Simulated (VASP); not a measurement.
OSZICAR of a VASP run on Cs₂SnI₆ (space group Fm-3m):

OSZICAR:
```
       N       E                     dE             d eps       ncg     rms          rms(c)
DAV:   1     0.454686741274E+03    0.45469E+03   -0.22092E+04   376   0.939E+02
DAV:   2     0.203732845012E+02   -0.43431E+03   -0.42533E+03   452   0.224E+02
DAV:   3    -0.254752186511E+02   -0.45849E+02   -0.45728E+02   408   0.898E+01
DAV:   4    -0.269812217304E+02   -0.15060E+01   -0.15041E+01   504   0.205E+01
DAV:   5    -0.270076078987E+02   -0.26386E-01   -0.26375E-01   436   0.240E+00    0.650E+00
DAV:   6    -0.265007507621E+02    0.50686E+00   -0.67114E-01   464   0.531E+00    0.449E+00
DAV:   7    -0.264221072564E+02    0.78644E-01   -0.45111E-01   480   0.241E+00    0.121E+00
DAV:   8    -0.264170550950E+02    0.50522E-02   -0.37111E-02   472   0.122E+00    0.522E-01
DAV:   9    -0.264171213789E+02   -0.66284E-04   -0.36026E-03   444   0.278E-01    0.108E-01
DAV:  10    -0.264170605613E+02    0.60818E-04   -0.31031E-04   464   0.814E-02    0.572E-02
DAV:  11    -0.264170847822E+02   -0.24221E-04   -0.10310E-04   424   0.455E-02    0.140E-02
DAV:  12    -0.264170814607E+02    0.33215E-05   -0.20071E-05   416   0.154E-02    0.669E-03
DAV:  13    -0.264170820484E+02   -0.58767E-06   -0.17672E-06   320   0.594E-03
   1 F= -.26417082E+02 E0= -.26414890E+02  d E =-.438506E-02
```

Problem. Which electronic solver shows in the log?

Solution. It is blocked Davidson (ALGO = Normal, or the opening steps of other solvers). The INCAR had ALGO = Normal.

Problem. Can the final energy be trusted as converged?

Solution. The run converged. It stopped with EDIFF = 1E-6, NELM = 100 (LDA (Ceperley-Alder, Perdew-Zunger), plane waves, VASP's LDA PAW potentials (set 64)).

The structure comes from a computed database's Cs2SnI6 entry; how it stands against other phases isn't given here. The cell was not relaxed at this level. The k-mesh is coarse (spacing up to 0.30 per Å, 2π included), so the numbers may not be converged in it.
